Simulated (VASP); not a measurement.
All values below come from r2SCAN meta-GGA, VASP's PBE PAW potentials (set 64) (plane waves; VASP).

The input files of a VASP run:

### KPOINTS
```
Automatic mesh
0
Gamma
8 8 8
0 0 0
```

**INCAR**
```
# general
SYSTEM  = CdS
PREC    = Accurate
ENCUT   = 480
LREAL   = .FALSE.
LASPH   = .TRUE.

# electronic loop
EDIFF   = 1E-7
NELM    = 100
ALGO    = Normal
LMAXMIX = 4
LMIXTAU = .TRUE.

# smearing
ISMEAR  = 0
SIGMA   = 0.05

# functional
METAGGA = R2SCAN

# ions
IBRION  = 2
NSW     = 40
ISIF    = 3
EDIFFG  = -0.01
PSTRESS = 100

# output
LWAVE   = .FALSE.
LCHARG  = .FALSE.
```

POSCAR:
```
CdS
1.0
  0.0000000000   2.9367531383   2.9367531383
  2.9367531383   0.0000000000   2.9367531383
  2.9367531383   2.9367531383   0.0000000000
Cd S
1 1
Direct
  0.0000000000   0.0000000000   0.0000000000
  0.2500000000   0.2500000000   0.2500000000
```

POTCAR, in this order: Cd S (PBE.64 set). Program: vasp_std.

The run wrote:

**OSZICAR**
```
       N       E                     dE             d eps       ncg     rms          rms(c)
DAV:   1     0.817174444958E+02    0.81717E+02   -0.89598E+03   762   0.121E+03
DAV:   2    -0.300251985302E+02   -0.11174E+03   -0.10613E+03   874   0.297E+02
DAV:   3    -0.348392212937E+02   -0.48140E+01   -0.47973E+01   889   0.641E+01
DAV:   4    -0.348766815191E+02   -0.37460E-01   -0.37451E-01   844   0.549E+00
DAV:   5    -0.348771809004E+02   -0.49938E-03   -0.49938E-03   889   0.619E-01    0.780E+00
DAV:   6    -0.295010418751E+02    0.53761E+01   -0.41554E+00   754   0.337E+01    0.952E+00
DAV:   7    -0.296024595445E+02   -0.10142E+00   -0.47749E-01   754   0.900E+00    0.540E+00
DAV:   8    -0.294935889510E+02    0.10887E+00   -0.40645E-01   754   0.599E+00    0.127E+00
DAV:   9    -0.296652379707E+02   -0.17165E+00   -0.20675E-01   754   0.435E+00    0.728E-01
DAV:  10    -0.296814613903E+02   -0.16223E-01   -0.12065E-02   794   0.105E+00    0.315E-01
DAV:  11    -0.296830871708E+02   -0.16258E-02   -0.66965E-03   764   0.938E-01    0.181E-01
DAV:  12    -0.296842162265E+02   -0.11291E-02   -0.26079E-03   754   0.518E-01    0.117E-01
DAV:  13    -0.296851864337E+02   -0.97021E-03   -0.11518E-03   754   0.389E-01    0.309E-02
DAV:  14    -0.296853321480E+02   -0.14571E-03   -0.42646E-05   839   0.604E-02    0.563E-03
DAV:  15    -0.296853553249E+02   -0.23177E-04   -0.11120E-05   804   0.330E-02    0.456E-03
DAV:  16    -0.296853581854E+02   -0.28605E-05   -0.41970E-06   764   0.205E-02    0.415E-03
DAV:  17    -0.296853587801E+02   -0.59468E-06   -0.41136E-07   794   0.723E-03    0.297E-03
DAV:  18    -0.296853590106E+02   -0.23045E-06   -0.47761E-07   774   0.908E-03    0.733E-04
DAV:  19    -0.296853589453E+02    0.65274E-07   -0.17742E-07   700   0.423E-03
   1 F= -.26523651E+02 E0= -.26523651E+02  d E =-.265237E+02
       N       E                     dE             d eps       ncg     rms          rms(c)
DAV:   1    -0.385042004584E+02   -0.88188E+01   -0.16958E+02   844   0.174E+02    0.255E+01
DAV:   2    -0.291975307543E+02    0.93067E+01   -0.32175E+01   754   0.102E+02    0.673E+00
DAV:   3    -0.290298960607E+02    0.16763E+00   -0.15403E+00   764   0.131E+01    0.330E+00
DAV:   4    -0.290141017389E+02    0.15794E-01   -0.31635E-01   814   0.455E+00    0.246E+00
DAV:   5    -0.289289206922E+02    0.85181E-01   -0.89552E-02   759   0.390E+00    0.161E+00
DAV:   6    -0.290073701617E+02   -0.78449E-01   -0.13972E-01   754   0.411E+00    0.286E-01
DAV:   7    -0.290364735679E+02   -0.29103E-01   -0.18503E-02   754   0.169E+00    0.247E-01
DAV:   8    -0.290377982001E+02   -0.13246E-02   -0.63302E-04   909   0.310E-01    0.193E-01
DAV:   9    -0.290367192416E+02    0.10790E-02   -0.90091E-04   754   0.366E-01    0.761E-02
DAV:  10    -0.290380208295E+02   -0.13016E-02   -0.80547E-04   754   0.410E-01    0.178E-02
DAV:  11    -0.290380605877E+02   -0.39758E-04   -0.30712E-05   819   0.813E-02    0.602E-03
DAV:  12    -0.290380595119E+02    0.10758E-05   -0.65019E-06   754   0.429E-02    0.215E-03
DAV:  13    -0.290380650147E+02   -0.55028E-05   -0.23108E-06   774   0.271E-02    0.179E-03
DAV:  14    -0.290380649220E+02    0.92633E-07   -0.20099E-07   796   0.741E-03
   2 F= -.26520594E+02 E0= -.26520594E+02  d E =0.305735E-02
       N       E                     dE             d eps       ncg     rms          rms(c)
DAV:   1    -0.313889884484E+02   -0.23509E+01   -0.42335E+01   764   0.102E+02    0.136E+01
DAV:   2    -0.296220561277E+02    0.17669E+01   -0.38756E+00   809   0.350E+01    0.558E+00
DAV:   3    -0.295622984514E+02    0.59758E-01   -0.35873E-01   764   0.960E+00    0.509E+00
DAV:   4    -0.293909801625E+02    0.17132E+00   -0.26210E-01   754   0.525E+00    0.116E+00
DAV:   5    -0.295243450015E+02   -0.13336E+00   -0.67600E-02   754   0.307E+00    0.612E-01
DAV:   6    -0.295221398999E+02    0.22051E-02   -0.30567E-03   784   0.647E-01    0.506E-01
DAV:   7    -0.295215375201E+02    0.60238E-03   -0.60211E-03   754   0.103E+00    0.564E-02
DAV:   8    -0.295248543954E+02   -0.33169E-02   -0.39093E-03   754   0.803E-01    0.400E-02
DAV:   9    -0.295254759671E+02   -0.62157E-03   -0.32874E-04   754   0.242E-01    0.254E-02
DAV:  10    -0.295255179576E+02   -0.41990E-04   -0.56844E-05   799   0.106E-01    0.128E-02
DAV:  11    -0.295255443881E+02   -0.26431E-04   -0.42465E-05   754   0.105E-01    0.430E-03
DAV:  12    -0.295255626947E+02   -0.18307E-04   -0.66605E-06   794   0.448E-02    0.276E-03
DAV:  13    -0.295255623990E+02    0.29567E-06   -0.10706E-06   789   0.148E-02    0.643E-04
DAV:  14    -0.295255633098E+02   -0.91075E-06   -0.17208E-07   644   0.723E-03    0.382E-04
DAV:  15    -0.295255632772E+02    0.32612E-07   -0.43233E-09   382   0.897E-04
   3 F= -.26708666E+02 E0= -.26708666E+02  d E =-.185015E+00
       N       E                     dE             d eps       ncg     rms          rms(c)
DAV:   1    -0.295198786879E+02    0.56846E-02   -0.18690E-02   789   0.201E+00    0.232E-01
DAV:   2    -0.295190381388E+02    0.84055E-03   -0.20545E-03   789   0.807E-01    0.930E-02
DAV:   3    -0.295189994811E+02    0.38658E-04   -0.16781E-04   769   0.194E-01    0.776E-02
DAV:   4    -0.295189557233E+02    0.43758E-04   -0.11153E-04   754   0.103E-01    0.193E-02
DAV:   5    -0.295189995449E+02   -0.43822E-04   -0.41150E-05   754   0.761E-02    0.110E-02
DAV:   6    -0.295189903341E+02    0.92108E-05   -0.18666E-05   754   0.532E-02    0.556E-03
DAV:   7    -0.295190039833E+02   -0.13649E-04   -0.53591E-06   754   0.304E-02    0.210E-03
DAV:   8    -0.295190032800E+02    0.70335E-06   -0.12271E-07   570   0.401E-03    0.164E-03
DAV:   9    -0.295190039235E+02   -0.64355E-06   -0.70182E-07   754   0.101E-02    0.824E-04
DAV:  10    -0.295190039661E+02   -0.42599E-07   -0.57105E-08   427   0.320E-03
   4 F= -.26708734E+02 E0= -.26708734E+02  d E =-.185083E+00
```

**OUTCAR**
```
------------------------ aborting loop because EDIFF is reached ----------------------------------------
  FORCE on cell =-STRESS in cart. coord.  units (eV):
  Direction    XX          YY          ZZ          XY          YZ          ZX
  --------------------------------------------------------------------------------------
  Total        2.8172210      2.8172210      2.8172210      0.0000000      0.0000000      0.0000000
  in kB      100.2473442    100.2473442    100.2473442      0.0000000      0.0000000      0.0000000
  external PRESSURE =       0.2473442 kB  Pullay stress =     100.0000000 kB
  volume of cell :       45.03
      direct lattice vectors                 reciprocal lattice vectors
     0.000000000  2.823641396  2.823641396    -0.177076310  0.177076310  0.177076310
     2.823641396 -0.000000000  2.823641396     0.177076310 -0.177076310  0.177076310
     2.823641396  2.823641396 -0.000000000     0.177076310  0.177076310 -0.177076310
  FREE ENERGIE OF THE ION-ELECTRON SYSTEM (eV)
  ---------------------------------------------------
  free  energy   TOTEN  =       -29.5190039661 eV

  energy  without entropy=      -29.5190039661  energy(sigma->0) =      -29.51900397
  enthalpy is  TOTEN    =       -26.7087340530 eV   P V=        2.8102699131

 reached required accuracy - stopping structural energy minimisation
```
(Selected blocks of OUTCAR.)

CONTCAR:
```
CdS
   1.00000000000000
     0.0000000000000000    2.8236413956224813    2.8236413956224813
     2.8236413956224813   -0.0000000000000000    2.8236413956224813
     2.8236413956224813    2.8236413956224813   -0.0000000000000000
  Cd              S
     1     1
Direct
     0.0000000000000000    0.0000000000000000    0.0000000000000000
     0.2500000000000000    0.2500000000000000    0.2500000000000000
```

Energy and stress use the plane-wave basis of the starting cell.

The compound is CdS in the zinc blende structure, a metastable form; wurtzite is the usual one at ambient pressure. This run relaxes it under an external pressure of 10 GPa, where real CdS takes the rocksalt structure, so the compressed zinc blende cell is hypothetical. Symmetry was kept, so distortions that lower it aren't found.
